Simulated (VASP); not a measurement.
Computed with PBEsol GGA, VASP's PBE PAW potentials (set 64) (plane waves; VASP).

The input files of a VASP run:

### KPOINTS
```
K-points
0
G
 14 14 14
0 0 0
```

**POSCAR**
```
NbC
1
    0.0000000000     2.2127132999     2.2127132999
    2.2127132999     0.0000000000     2.2127132999
    2.2127132999     2.2127132999     0.0000000000
Nb C
1 1
Direct
  0.0000000000   0.0000000000   0.0000000000
  0.5000000000   0.5000000000   0.5000000000
```

INCAR:
```
NELM=100   ! most electronic steps
LCHARG=.False.
ALGO=Normal   ! blocked Davidson
LWAVE=.False.
NSW=40
PSTRESS=100   ! kbar
IBRION=2   ! conjugate gradients
EDIFFG=-0.02
PREC=Accurate
SIGMA=0.1   ! width (eV)
LASPH=.True.   ! aspherical one-centre terms
EDIFF=1E-6   ! SCF stop (eV)
LMAXMIX=4   ! l cut-off of mixed one-centre charges
ISIF=3   ! ions, shape and volume
LREAL=.False.   ! projection in real space or not
SYSTEM=NbC
ENCUT=620   ! plane-wave cut-off (eV)
GGA=PS
ISMEAR=1   ! Methfessel-Paxton
```

POTCAR, in this order: Nb_sv C (PBE.64 set). Program: vasp_std.

Output of the run:

File OSZICAR:
```
       N       E                     dE             d eps       ncg     rms          rms(c)
DAV:   1     0.170563290345E+03    0.17056E+03   -0.10274E+04  2496   0.163E+03
DAV:   2    -0.136517853754E+02   -0.18422E+03   -0.17675E+03  2748   0.535E+02
DAV:   3    -0.247121718846E+02   -0.11060E+02   -0.10439E+02  3612   0.106E+02
DAV:   4    -0.253959191116E+02   -0.68375E+00   -0.67849E+00  3856   0.262E+01
DAV:   5    -0.254271821657E+02   -0.31263E-01   -0.31266E-01  3772   0.449E+00    0.135E+01
DAV:   6    -0.219685247166E+02    0.34587E+01   -0.17420E+01  3912   0.379E+01    0.397E+00
DAV:   7    -0.218640935899E+02    0.10443E+00   -0.60728E-01  3356   0.862E+00    0.243E+00
DAV:   8    -0.218565845754E+02    0.75090E-02   -0.12127E-01  3036   0.346E+00    0.508E-01
DAV:   9    -0.218545165350E+02    0.20680E-02   -0.27253E-02  3672   0.117E+00    0.315E-01
DAV:  10    -0.218545260832E+02   -0.95482E-05   -0.14780E-03  3352   0.489E-01    0.976E-02
DAV:  11    -0.218544386165E+02    0.87467E-04   -0.63139E-04  3664   0.197E-01    0.280E-02
DAV:  12    -0.218544383821E+02    0.23440E-06   -0.33543E-05  3900   0.871E-02    0.763E-03
DAV:  13    -0.218544373703E+02    0.10118E-05   -0.41455E-06  3468   0.203E-02    0.259E-03
DAV:  14    -0.218544375308E+02   -0.16045E-06   -0.36612E-07  1632   0.116E-02
   1 F= -.20502070E+02 E0= -.20501766E+02  d E =-.205021E+02
       N       E                     dE             d eps       ncg     rms          rms(c)
DAV:   1    -0.220610742844E+02   -0.20664E+00   -0.10463E+01  2584   0.528E+01    0.499E+00
DAV:   2    -0.218022982095E+02    0.25878E+00   -0.82829E-01  3036   0.144E+01    0.166E+00
DAV:   3    -0.217522427885E+02    0.50055E-01   -0.24210E-01  4160   0.532E+00    0.687E-01
DAV:   4    -0.217575308500E+02   -0.52881E-02   -0.12272E-02  3248   0.970E-01    0.354E-01
DAV:   5    -0.217612997802E+02   -0.37689E-02   -0.12930E-02  4272   0.105E+00    0.379E-01
DAV:   6    -0.217630137329E+02   -0.17140E-02   -0.25312E-03  4564   0.467E-01    0.132E-01
DAV:   7    -0.217629216079E+02    0.92125E-04   -0.49549E-04  3704   0.228E-01    0.376E-02
DAV:   8    -0.217629108976E+02    0.10710E-04   -0.32691E-05  3828   0.744E-02    0.640E-03
DAV:   9    -0.217629112585E+02   -0.36085E-06   -0.59308E-06  3684   0.168E-02
   2 F= -.20476206E+02 E0= -.20475890E+02  d E =0.258633E-01
       N       E                     dE             d eps       ncg     rms          rms(c)
DAV:   1    -0.219834909296E+02   -0.22058E+00   -0.52301E+00  2640   0.377E+01    0.327E+00
DAV:   2    -0.218636730055E+02    0.11982E+00   -0.48623E-01  3152   0.108E+01    0.121E+00
DAV:   3    -0.218359431320E+02    0.27730E-01   -0.93758E-02  4364   0.337E+00    0.339E-01
DAV:   4    -0.218377097585E+02   -0.17666E-02   -0.96155E-03  4348   0.836E-01    0.280E-01
DAV:   5    -0.218402558133E+02   -0.25461E-02   -0.56958E-03  4600   0.593E-01    0.962E-02
DAV:   6    -0.218402443534E+02    0.11460E-04   -0.13465E-04  2900   0.131E-01    0.134E-01
DAV:   7    -0.218403225525E+02   -0.78199E-04   -0.47901E-04  3380   0.217E-01    0.145E-02
DAV:   8    -0.218403227365E+02   -0.18399E-06   -0.27693E-05  3272   0.604E-02    0.128E-02
DAV:   9    -0.218403212561E+02    0.14804E-05   -0.17532E-06  2144   0.177E-02    0.411E-03
DAV:  10    -0.218403213474E+02   -0.91293E-07   -0.93378E-07  1668   0.979E-03
   3 F= -.20507041E+02 E0= -.20506732E+02  d E =-.497152E-02
```

**OUTCAR**
```
------------------------ aborting loop because EDIFF is reached ----------------------------------------
  FORCE on cell =-STRESS in cart. coord.  units (eV):
  Direction    XX          YY          ZZ          XY          YZ          ZX
  --------------------------------------------------------------------------------------
  Total        1.3225237      1.3225237      1.3225237     -0.0000000      0.0000000     -0.0000000
  in kB       99.1932315     99.1932315     99.1932315     -0.0000000      0.0000000     -0.0000000
  external PRESSURE =      -0.8067685 kB  Pullay stress =     100.0000000 kB
  volume of cell :       21.36
      direct lattice vectors                 reciprocal lattice vectors
    -0.000000000  2.202253649  2.202253649    -0.227040151  0.227040151  0.227040151
     2.202253649  0.000000000  2.202253649     0.227040151 -0.227040151  0.227040151
     2.202253649  2.202253649  0.000000000     0.227040151  0.227040151 -0.227040151
  FREE ENERGIE OF THE ION-ELECTRON SYSTEM (eV)
  ---------------------------------------------------
  free  energy   TOTEN  =       -21.8403213474 eV

  energy  without entropy=      -21.8393928508  energy(sigma->0) =      -21.84001185
  enthalpy is  TOTEN    =       -20.5070411526 eV   P V=        1.3332801948

 reached required accuracy - stopping structural energy minimisation
```
(Selected blocks of OUTCAR.)

### CONTCAR
```
NbC
   1.00000000000000
    -0.0000000000000000    2.2022536488118338    2.2022536488118338
     2.2022536488118338    0.0000000000000000    2.2022536488118338
     2.2022536488118338    2.2022536488118338    0.0000000000000000
  Nb              C
     1     1
Direct
     0.0000000000000000    0.0000000000000000    0.0000000000000000
     0.5000000000000000    0.5000000000000000    0.5000000000000000
```

OUTCAR:
```
 val. band max:       13.0912900206   @ k =   0.1429   0.0714   0.0000

 cond. band min:      13.2012804823   @ k =  -0.2143   0.2143   0.0714


 Fermi energy:        13.1973316648

 k-point     1 :       0.0000    0.0000    0.0000
  band No.  band energies     occupation
      1     -42.4371      2.00000
      2     -18.1369      2.00000
      3     -18.1369      2.00000
      4     -18.1369      2.00000
      5      -0.5440      2.00000
      6      11.7088      2.00000
      7      11.7088      2.00000
      8      11.7088      2.00000
      9      12.8742      2.00005
     10      12.8742      2.00005
     11      12.8742      2.00005
     12      13.5073     -0.00011

 k-point     2 :       0.0714    0.0000    0.0000
  band No.  band energies     occupation
      1     -42.4306      2.00000
      2     -18.1902      2.00000
      3     -18.1417      2.00000
      4     -18.1417      2.00000
      5      -0.4040      2.00000
      6      11.1163      2.00000
      7      11.4570      2.00000
      8      11.4570      2.00000
      9      12.2318      2.00000
     10      12.2318      2.00000
     11      13.2134      0.73197
     12      14.6749     -0.00000

 k-point     3 :       0.1429    0.0000    0.0000
  band No.  band energies     occupation
      1     -42.4125      2.00000
      2     -18.3372      2.00000
      3     -18.1551      2.00000
      4     -18.1551      2.00000
      5      -0.0019      2.00000
      6      10.0357      2.00000
      7      10.4733      2.00000
      8      10.4733      2.00000
      9      12.4422      2.00000
     10      12.4422      2.00000
     11      13.6570     -0.00000
     12      16.2488      0.00000

 k-point     4 :       0.2143    0.0000    0.0000
  band No.  band energies     occupation
      1     -42.3861      2.00000
      2     -18.5437      2.00000
      3     -18.1744      2.00000
      4     -18.1744      2.00000
      5       0.6138      2.00000
      6       8.8590      2.00000
...
```

The compound is NbC in the rock salt structure. This run relaxes it under an external pressure of 10 GPa. Symmetry was kept, so distortions that lower it aren't found. The electron count is odd and the run is not spin-polarised, which forces a metal.
